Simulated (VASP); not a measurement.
All values below come from LDA (Ceperley-Alder, Perdew-Zunger), VASP's LDA PAW potentials (set 64) (plane waves; VASP).

VASP ran on this input.

File POSCAR:
```
HgTe
4.5594040
  0.0000000000   0.7071067370   0.7071067370
  0.7071067370   0.0000000000   0.7071067370
  0.7071067370   0.7071067370   0.0000000000
Hg Te
1 1
Cartesian
  0.0000000000   0.0000000000   0.0000000000
  0.3535533685   0.3535533685   0.3535533685
```

### INCAR
```
# general
SYSTEM  = HgTe
PREC    = Accurate
ENCUT   = 400   # plane-wave cut-off (eV)
LREAL   = .FALSE.   # projection in real space or not
LASPH   = .TRUE.   # aspherical one-centre terms
ICHARG  = 11   # fixed density

# electronic loop
EDIFF   = 1E-7   # SCF stop (eV)
NELM    = 100   # most electronic steps
ALGO    = Normal
LMAXMIX = 6   # l cut-off of mixed one-centre charges

# smearing
ISMEAR  = 0
SIGMA   = 0.05

# output
LWAVE   = .FALSE.
LCHARG  = .FALSE.
LORBIT  = 11
```

**KPOINTS**
```
k-points along high-symmetry lines
15
Line-mode
Reciprocal
  0.000000   0.000000   0.000000 ! GAMMA
 -0.500000  -0.500000   0.000000 ! X

 -0.500000  -0.500000   0.000000 ! X
 -0.375000  -0.375000   0.250000 ! U

 -0.375000   0.000000   0.375000 ! K
  0.000000   0.000000   0.000000 ! GAMMA

  0.000000   0.000000   0.000000 ! GAMMA
  0.000000   0.000000   0.500000 ! L

  0.000000   0.000000   0.500000 ! L
 -0.500000  -0.250000   0.250000 ! W

 -0.500000  -0.250000   0.250000 ! W
 -0.500000  -0.500000   0.000000 ! X
```

POTCAR, in this order: Hg Te (LDA.64 set). Program: vasp_std. Read from the step before: CHGCAR.

The resulting files:

**OSZICAR**
```
       N       E                     dE             d eps       ncg     rms          rms(c)
DAV:   1     0.927731198707E+02    0.92773E+02   -0.71498E+03  2372   0.965E+02
DAV:   2    -0.488247206282E+00   -0.93261E+02   -0.89599E+02  2675   0.249E+02
DAV:   3    -0.398786669418E+01   -0.34996E+01   -0.34634E+01  2790   0.495E+01
DAV:   4    -0.402236299183E+01   -0.34496E-01   -0.34490E-01  3359   0.460E+00
DAV:   5    -0.402246270918E+01   -0.99717E-04   -0.99717E-04  2770   0.219E-01
DAV:   6    -0.402246495711E+01   -0.22479E-05   -0.22476E-05  3373   0.234E-02
DAV:   7    -0.402246499118E+01   -0.34069E-07   -0.34367E-07  2359   0.181E-03
   1 F= -.40224650E+01 E0= -.40208985E+01  d E =-.313291E-02
```

### OUTCAR
```
 val. band max:        2.9822401865   @ k =   0.0000   0.0000   0.0000

 cond. band min:       3.0948955332   @ k =   0.0000   0.0000   0.0357



 k-point     1 :       0.0000    0.0000    0.0000
  band No.  band energies     occupation
      1      -9.1126      2.00000
      2      -4.4357      2.00000
      3      -4.4357      2.00000
      4      -4.4357      2.00000
      5      -3.8935      2.00000
      6      -3.8935      2.00000
      7       2.1327      2.00000
      8       2.9822      1.46214
      9       2.9822      1.46214
     10       2.9822      1.46214
     11       7.1269      0.00000
     12       7.1269      0.00000
     13       7.1269      0.00000

 k-point     2 :      -0.0357   -0.0357    0.0000
  band No.  band energies     occupation
      1      -9.1038      2.00000
      2      -4.4352      2.00000
      3      -4.4321      2.00000
      4      -4.4321      2.00000
      5      -3.8950      2.00000
      6      -3.8927      2.00000
      7       1.9457      2.00000
      8       2.9372      1.94130
      9       2.9372      1.94130
     10       3.1678      0.00000
     11       7.0299      0.00000
     12       7.1836      0.00000
     13       7.1836      0.00000

 k-point     3 :      -0.0714   -0.0714    0.0000
  band No.  band energies     occupation
      1      -9.0775      2.00000
      2      -4.4336      2.00000
      3      -4.4215      2.00000
      4      -4.4215      2.00000
      5      -3.8992      2.00000
      6      -3.8904      2.00000
      7       1.5817      2.00000
      8       2.8100      2.00000
      9       2.8100      2.00000
     10       3.5250      0.00000
     11       6.7989      0.00000
     12       7.3462      0.00000
     13       7.3462      0.00000

 k-point     4 :      -0.1071   -0.1071    0.0000
  band No.  band energies     occupation
      1      -9.0347      2.00000
      2      -4.4300      2.00000
      3      -4.4040      2.00000
      4      -4.4040      2.00000
...
```

The density is held fixed in this step, so its total energy and stress have no physical meaning. The band edges printed at the top of the OUTCAR don't mark a gap: they count the partly filled level at Γ as valence, and the conduction band starts from that same threefold level (bands 8 to 10), so the gap is zero. Unless said otherwise, spin-orbit coupling is left out, though it shifts the bands of the heavy elements here.

The structure comes from a computed database's HgTe entry (F-43m); how it stands against other phases isn't given here. It was relaxed first, which changed the volume by -6 %.
